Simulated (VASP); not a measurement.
# Pd in VASP: single point with PBE

Aim: the single point of Pd with PBE.

Program: VASP 6.6.1. These are calculated values, not measurements. Logs are shortened: lines on timing, memory, paths and dates and some standing lists are left out, and cuts for length are marked.

## Step 1: The cell of the first run

The cell holds a slab with vacuum, 9 atoms: a = 2.753 Å, b = 2.753 Å, c = 31.981 Å, α = 90.00°, β = 90.00°, γ = 60.00°.

## Step 2: Single point, PBE

INCAR

```
SYSTEM = Pd
  ALGO = Normal
  EDIFF = 1E-6
  ENCUT = 520
  GGA = PE
  ISIF = 2
  ISMEAR = -1
  LASPH = .TRUE.
  LCHARG = .TRUE.
  LELF = .TRUE.
  LREAL = .FALSE.
  LVHAR = .TRUE.
  LWAVE = .FALSE.
  NBANDS = 55
  NELM = 100
  PREC = Accurate
  SIGMA = 0.05
```

KPOINTS

```
k-points
0
G
  18 18 1
  0 0 0
```

POSCAR

```
Pd
1.0
    2.7527666992      0.0000000000      0.0000000000
    1.3763833496      2.3839658922      0.0000000000
    0.0000000000      0.0000000000     31.9809967836
Pd
9
Direct
    0.0000000000      0.0000000000      0.7864750345
    0.6666666667      0.6666666667      0.7142666605
    0.3333333333      0.3333333333      0.6423121989
    0.0000000000      0.0000000000      0.5702800050
    0.6666666667      0.6666666667      0.5000000000
    0.3333333333      0.3333333333      0.4297199950
    0.0000000000      0.0000000000      0.3576878011
    0.6666666667      0.6666666667      0.2857333395
    0.3333333333      0.3333333333      0.2135249655
```

Potentials or basis: VASP PAW PBE potentials, release 64 (Pd).

Launch:

```
$ cat potpaw_PBE.64/Pd/POTCAR > POTCAR
$ mpirun -np 1 vasp_std > vasp.out
```

OUTCAR:

```text
SYSTEM = Pd
   EDIFF = 1E-6
   ENCUT = 520
   GGA = PE
   ISIF = 2
   ISMEAR = -1
   LASPH = .TRUE.
   LREAL = .FALSE.
   NELM = 100
   PREC = Accurate

 ion  position               nearest neighbor table
   1  0.000  0.000  0.786-   2 2.80   2 2.80   2 2.80
   2  0.667  0.667  0.714-   3 2.80   3 2.80   3 2.80   1 2.80   1 2.80   1 2.80
   3  0.333  0.333  0.642-   2 2.80   2 2.80   2 2.80   4 2.80   4 2.80   4 2.80
   4  0.000  0.000  0.570-   5 2.75   5 2.75   5 2.75   3 2.80   3 2.80   3 2.80
   5  0.667  0.667  0.500-   6 2.75   4 2.75   6 2.75   4 2.75   4 2.75   6 2.75
   6  0.333  0.333  0.430-   5 2.75   5 2.75   5 2.75   7 2.80   7 2.80   7 2.80
   7  0.000  0.000  0.358-   8 2.80   8 2.80   8 2.80   6 2.80   6 2.80   6 2.80
   8  0.667  0.667  0.286-   7 2.80   7 2.80   7 2.80   9 2.80   9 2.80   9 2.80
   9  0.333  0.333  0.214-   8 2.80   8 2.80   8 2.80

  LATTYP: Found a hexagonal cell.
 ALAT       =     2.7527666992
 C/A-ratio  =    11.6177650626

  Lattice vectors:

 A1 = (  -1.3763833496,  -2.3839658922,   0.0000000000)
 A2 = (   2.7527666992,   0.0000000000,   0.0000000000)
 A3 = (   0.0000000000,   0.0000000000,  31.9809967836)

Analysis of symmetry for initial positions (statically):
=====================================================================
 Subroutine PRICEL returns:
 Original cell was already a primitive cell.

 Routine SETGRP: Setting up the symmetry group for a
 hexagonal supercell.

 Subroutine GETGRP returns: Found 12 space group operations
 (whereof  6 operations were pure point group operations)
 out of a pool of 24 trial point group operations.

The static configuration has the point symmetry C_3v.
 The point group associated with its full space group is D_3d.

Analysis of symmetry for dynamics (positions and initial velocities):
=====================================================================
 Subroutine PRICEL returns:
 Original cell was already a primitive cell.

 Routine SETGRP: Setting up the symmetry group for a
 hexagonal supercell.

 Subroutine GETGRP returns: Found 12 space group operations
 (whereof  6 operations were pure point group operations)
 out of a pool of 24 trial point group operations.

The dynamic configuration has the point symmetry C_3v.
 The point group associated with its full space group is D_3d.

 Subroutine INISYM returns: Found 12 space group operations
 (whereof  6 operations are pure point group operations),
 and found     1 'primitive' translations

----------------------------------------------------------------------------------------

                                     Primitive cell

  volume of cell :     209.8754

  direct lattice vectors                    reciprocal lattice vectors
     2.752766699  0.000000000  0.000000000     0.363270887 -0.209734544  0.000000000
     1.376383350  2.383965892  0.000000000     0.000000000  0.419469089  0.000000000
     0.000000000  0.000000000 31.980996784     0.000000000  0.000000000  0.031268569

  length of vectors
     2.752766699  2.752766699 31.980996784     0.419469089  0.419469089  0.031268569

  position of ions in fractional coordinates (direct lattice)
     0.000000000  0.000000000  0.786475035
     0.666666667  0.666666667  0.714266661
     0.333333333  0.333333333  0.642312199
     0.000000000  0.000000000  0.570280005
     0.666666667  0.666666667  0.500000000
     0.333333333  0.333333333  0.429719995
     0.000000000  0.000000000  0.357687801
     0.666666667  0.666666667  0.285733339
     0.333333333  0.333333333  0.213524965

  ion indices of the primitive-cell ions
   primitive index   ion index
                 1           1
                 2           2
                 3           3
                 4           4
                 5           5
                 6           6
                 7           7
                 8           8
                 9           9

----------------------------------------------------------------------------------------

 KPOINTS: k-points

Automatic generation of k-mesh.
 Grid dimensions read from file:
 generate k-points for:   18   18    1

 Generating k-lattice:

  Cartesian coordinates                     Fractional coordinates (reciprocal lattice)
     0.020181716 -0.011651919  0.000000000     0.055555556  0.000000000  0.000000000
     0.000000000  0.023303838  0.000000000     0.000000000  0.055555556  0.000000000
     0.000000000  0.000000000  0.031268569     0.000000000  0.000000000  1.000000000

  Length of vectors
     0.023303838  0.023303838  0.031268569

  Shift w.r.t. Gamma in fractional coordinates (k-lattice)
     0.000000000  0.000000000  0.000000000

 Subroutine IBZKPT returns following result:
 ===========================================

 Found     37 irreducible k-points:

 Following reciprocal coordinates:
            Coordinates               Weight
  0.000000  0.000000  0.000000      1.000000
  0.055556 -0.000000  0.000000      6.000000
  0.111111 -0.000000  0.000000      6.000000
  0.166667 -0.000000  0.000000      6.000000
  0.222222 -0.000000  0.000000      6.000000
  0.277778 -0.000000  0.000000      6.000000
[... 16 lines left out ...]
  0.444444  0.111111  0.000000     12.000000
  0.500000  0.111111  0.000000     12.000000
 [... further k-points ...]
   k-points           NKPTS =     37   k-points in BZ     NKDIM =     37   number of bands    NBANDS=     55
   number of dos      NEDOS =    301   number of ions     NIONS =      9
   total plane-waves  NPLWV =  96000
   dimension x,y,z NGX =    20 NGY =   20 NGZ =  240
   dimension x,y,z NGXF=    40 NGYF=   40 NGZF=  480
   ions per type =               9
   NGX,Y,Z   is equivalent  to a cutoff of  12.08, 12.08, 12.48 a.u.
   NGXF,Y,Z  is equivalent  to a cutoff of  24.16, 24.16, 24.95 a.u.
 SYSTEM =  Pd
   PREC   = accura    normal or accurate (medium, high low for compatibility)
   ISTART =      0    job   : 0-new  1-cont  2-samecut
   ICHARG =      2    charge: 1-file 2-atom 10-const
   ISPIN  =      1    spin polarized calculation?
   LNONCOLLINEAR =      F non collinear calculations
   LSORBIT =      F    spin-orbit coupling
   LASPH  =      T    aspherical Exc in radial PAW
   ENCUT  =  520.0 eV  38.22 Ry    6.18 a.u.   5.12  5.12 59.46*2*pi/ulx,y,z
   NELM   =    100;   NELMIN=  2; NELMDL= -5     # of ELM steps
   EDIFF  = 0.1E-05   stopping-criterion for ELM
   LREAL  =      F    real-space projection
   EDIFFG = 0.1E-04   stopping-criterion for IOM
   NSW    =      0    number of steps for IOM
   IBRION =     -1    ionic relax: 0-MD 1-quasi-New 2-CG
   NFREE  =      0    steps in history (QN), initial steepest desc. (CG)
   ISIF   =      2    stress and relaxation
   ISYM   =      2    0-nonsym 1-usesym 2-fastsym
   POTIM  = 0.5000    time-step for ionic-motion
   TEBEG  =    0.0;   TEEND  =   0.0 temperature during run
   PSTRESS=    0.0 pullay stress
   NELECT =      90.0000    total number of electrons
   NUPDOWN=      -1.0000    fix difference up-down
   EMIN   =  10.00;   EMAX   =-10.00  energy-range for DOS
   EFERMI =   0.00;   METHOD = LEGACY
   ISMEAR =    -1;   SIGMA  =   0.05  broadening in eV -4-tet -1-fermi 0-gaus
   EFERMI_NEDOS =   21; number of points for ismear=-14 and -15
   IALGO  =     38    algorithm
   IMIX   =      4    mixing-type and parameters
     AMIX     =   0.40;   BMIX     =  1.00
     AMIX_MAG =   1.60;   BMIX_MAG =  1.00
  volume/ion in A,a.u.               =      23.32       157.37
  Fermi-wavevector in a.u.,A,eV,Ry     =   1.234531  2.332925 20.736174  1.524066
  Thomas-Fermi vector in A             =   2.369217
   LORBIT       =      0    0 simple, 1 ext, 2 COOP (PROOUT), +10 PAW based schemes
   GGA     = PE    functional components
   LHFCALC =     F    Hartree Fock is set to
   AEXX    =    0.0000 exact exchange contribution
   IVDW    =     0    specifies the selected vdW correction
   LEPSILON=     F    determine dielectric tensor
   LRPA    =     F    only Hartree local field effects (RPA)
 non-spin polarized calculation
  energy-cutoff  :      520.00
  volume of cell :      209.88
 maximum number of plane-waves:      5696
   NGX = 11   NGY = 11   NGZ =119

 number of electron      90.0000000 magnetization

 Free energy of the ion-electron system (eV)
  ---------------------------------------------------
  ext. energy  EPLUGINS =         0.00000000
  ---------------------------------------------------
  free energy    TOTEN  =       -45.92955007 eV

  energy without entropy =      -45.75659719  energy(sigma->0) =      -45.84307363

 E-fermi :   4.2175     XC(G=0):  -8.9534

 val. band max:        4.2135311019   @ k =   0.4444   0.2222   0.0000
 cond. band min:       4.2177353740   @ k =   0.3889   0.1667   0.0000
 fundamental gap:      0.0042042721
 Fermi energy:         4.2175105912

 k-point     1 :       0.0000    0.0000    0.0000
  band No.  band energies     occupation
      1      -2.7091      2.00000
      2      -2.3434      2.00000
      3      -1.9326      2.00000
      4      -1.4205      2.00000
      5      -1.0448      2.00000
      6      -0.9675      2.00000
[... 47 lines left out ...]
     54       5.2298      0.00000
     55       5.4399      0.00000

 k-point     2 :       0.0556   -0.0000    0.0000
  band No.  band energies     occupation
      1      -2.6099      2.00000
      2      -2.2461      2.00000
      3      -1.8374      2.00000
      4      -1.3266      2.00000
      5      -0.9558      2.00000
      6      -0.8882      2.00000
[... 47 lines left out ...]
     54       5.6138      0.00000
     55       5.8864      0.00000
[... 1216 lines left out ...]
     54      10.7372      0.00000
     55      11.9415      0.00000

 k-point    24 :       0.5000    0.1111    0.0000
  band No.  band energies     occupation
      1      -0.7726      2.00000
      2      -0.6621      2.00000
      3      -0.5385      2.00000
      4      -0.4964      2.00000
      5      -0.3956      2.00000
      6      -0.3252      2.00000
[... 47 lines left out ...]
     54      10.0208      0.00000
     55      11.6133      0.00000

 [... further k-points ...]

------------------------ aborting loop because EDIFF is reached ----------------------------------------

  FORCE on cell =-STRESS in cart. coord.  units (eV):
  Direction    XX          YY          ZZ          XY          YZ          ZX
  --------------------------------------------------------------------------------------
  -------------------------------------------------------------------------------------
  Total        1.2575257      1.2575257      1.0219426      0.0000000     -0.0000000      0.0000000
  in kB        9.5998845      9.5998845      7.8014554      0.0000000     -0.0000000      0.0000000
  external PRESSURE =       9.0004082 kB  Pullay stress =       0.0000000 kB

 VOLUME and BASIS-vectors are now :
 -----------------------------------------------------------------------------
  energy-cutoff  :      520.00
  volume of cell :      209.88
      direct lattice vectors                 reciprocal lattice vectors
     2.752766699  0.000000000  0.000000000     0.363270887 -0.209734544  0.000000000
     1.376383350  2.383965892  0.000000000     0.000000000  0.419469089  0.000000000
     0.000000000  0.000000000 31.980996784     0.000000000  0.000000000  0.031268569

 POSITION                                       TOTAL-FORCE (eV/Angst)
 -----------------------------------------------------------------------------------
      0.00000      0.00000     25.15226         0.000000     -0.000000     -0.005838
      2.75277      1.58931     22.84296         0.000000     -0.000000     -0.007137
      1.37638      0.79466     20.54178        -0.000000     -0.000000      0.001411
      0.00000      0.00000     18.23812         0.000000      0.000000      0.284211
      2.75277      1.58931     15.99050        -0.000000     -0.000000      0.000000
      1.37638      0.79466     13.74287        -0.000000     -0.000000     -0.284211
      0.00000      0.00000     11.43921         0.000000      0.000000     -0.001411
      2.75277      1.58931      9.13804         0.000000      0.000000      0.007137
      1.37638      0.79466      6.82874        -0.000000     -0.000000      0.005838
 -----------------------------------------------------------------------------------
    total drift:                               -0.000000     -0.000000     -0.000310

  FREE ENERGIE OF THE ION-ELECTRON SYSTEM (eV)
  ---------------------------------------------------
  free  energy   TOTEN  =       -45.9295500702 eV

  energy  without entropy=      -45.7565971934  energy(sigma->0) =      -45.84307363
```

Wall time 15 min (1 thread of Intel Xeon Platinum 8259CL at 2.50GHz (Skylake/Cascade Lake), shared host); peak memory 0.47 GiB.

Results:

| Item | Value |
| --- | --- |
| Free energy | -45.9296 eV |
| Largest force | 0.284 eV/Å |
| Band gap on the k mesh | zero (bands 45 and 46 overlap by 1.02 eV) |

Forces on the atoms (eV/Å):
```
Pd   0.000  0.000 -0.006
Pd   0.000  0.000 -0.007
Pd   0.000  0.000  0.001
Pd   0.000  0.000  0.284
Pd   0.000  0.000  0.000
Pd   0.000  0.000 -0.284
Pd   0.000  0.000 -0.001
Pd   0.000  0.000  0.007
Pd   0.000  0.000  0.006
```

Caveat: there is no dipole correction, which matters where the two faces differ.
